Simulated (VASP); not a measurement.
# CHClF₂: constrained molecular dynamics

CHClF₂, molecule in box, 5 atoms in the cell. PBE, constrained or biased molecular dynamics; PAW potentials F, C, Cl, H (PBE set).

Held coordinates: R 3 5.

## Input

INCAR:
```
ALGO = Normal ; EDIFF = 1E-5
ENCUT = 400 ; IBRION = 0
ISIF = 2 ; ISMEAR = 0
ISYM = 0 ; LBLUEOUT = True
LCHARG = False ; LREAL = False
LWAVE = False ; MDALGO = 2
NELMIN = 4 ; NSW = 40
POTIM = 1.0 ; PREC = Normal
RANDOM_SEED = 70202 0 0 ; SIGMA = 0.02
SMASS = 0 ; TEBEG = 400
```

KPOINTS:
```
k-points
0
Gamma
  1 1 1
```

ICONST:
```
R 3 5 0
R 3 2 7
A 5 3 2 7
M 3 5 2 7
P 3 5 3 2 7
W 3 5 1.31 9 14 7
cX 3 7
X 5 7
```

POSCAR:
```
HCClF2
1.0
    8.5000000000      0.0000000000      0.0000000000
    0.0000000000      8.0000000000      0.0000000000
    0.0000000000      0.0000000000      8.0000000000
F C Cl H
2 1 1 1
Direct
    0.5437999900      0.4126187500      0.6249500000
    0.6385411800      0.3903937400      0.3750500000
    0.5520941100      0.4865812500      0.4757000000
    0.3614588200      0.5097437400      0.3920625000
    0.6061176400      0.6096062600      0.4878875000
```

Commands:
```
cat potpaw_PBE.64/F/POTCAR potpaw_PBE.64/C/POTCAR potpaw_PBE.64/Cl/POTCAR potpaw_PBE.64/H/POTCAR > POTCAR
mpirun -np 1 vasp_gam > vasp.out
```

## Result

- Mean force dA/dxi (eV per unit): -0.42

The thermostat is set to 400 K; after its first fifth the run averages 461 K.

The constraints are off by 5.0e-06 at most, with SHAKETOL = 1e-05.

ICONST:
```
R 3 5 0
R 3 2 7
A 5 3 2 7
M 3 5 2 7
P 3 5 3 2 7
W 3 5 1.31 9 14 7
cX 3 7
X 5 7
```

REPORT:
```
MDALGO =   2
               SCALING =       0
                 CNEXP =     9.000   14.000
           EQUI_REGIME =      0
          SHAKEMAXITER =      1000
              SHAKETOL =   0.100000E-04
          SHAKETOLSOFT =   0.100000E-04
              SHAKESCA =    2.00000000
           RANDOM_SEED =             70202                0                0

   original number of atomic DOF:         12
   number of independent constraints:      1
   number of active DOF:                  11

========================================
         MD step No.       1
========================================

  Atomic velocities initialized by STEP_tb

  >Monit_coord
   mc> R          1.33432
   mc> A          1.92045
   mc> M          0.70224
   mc> P          0.81721
   mc> W          0.87526
   mc> cX         4.69280
   mc> X          0.60612

  SHAKE converged in   14 steps

  >Const_coord
   cc> R    1.09042   1.09042  0.258365E-05

  >Blue_moon
        lambda        |z|^(-1/2)    GkT           |z|^(-1/2)*(lambda+GkT)
   b_m> -0.202662E+01  0.960803E+00  0.743860E-14 -0.194718E+01

  >Energies
                    E_tot             E_pot             E_kin               EPS                ES
[... 57 lines left out ...]
   mc> M          0.72393
   mc> P          0.79692
   mc> W          0.87526
   mc> cX         4.67917
   mc> X          0.61044

  SHAKE converged in   11 steps

  >Const_coord
   cc> R    1.09042   1.09043  0.400961E-05

  >Blue_moon
        lambda        |z|^(-1/2)    GkT           |z|^(-1/2)*(lambda+GkT)
   b_m> -0.392784E+00  0.960803E+00 -0.280376E-13 -0.377388E+00

  >Energies
                    E_tot             E_pot             E_kin               EPS                ES
   e_b>   -0.22811284E+02   -0.22953243E+02    0.25370573E+00    0.17987415E-01   -0.12812099E+00

  >Temperature
               T_sim     T_inst
   tmprt>    400.000    535.294

  >Thermostat:
           s(n+1) sdot(n+1)      s(n)   sdot(n)        Qs
   s_b>  -0.30341   0.03623  -0.33790   0.03276   0.00448

           RANDOM_SEED =             70202               30                0
```

Limits: the run is only 0.04 ps long, so its averages are rough.

VASP 6.6.1 took 165 s on 1 core (Intel Xeon Platinum 8259CL @ 2.50GHz (Skylake/Cascade Lake)), a shared host.
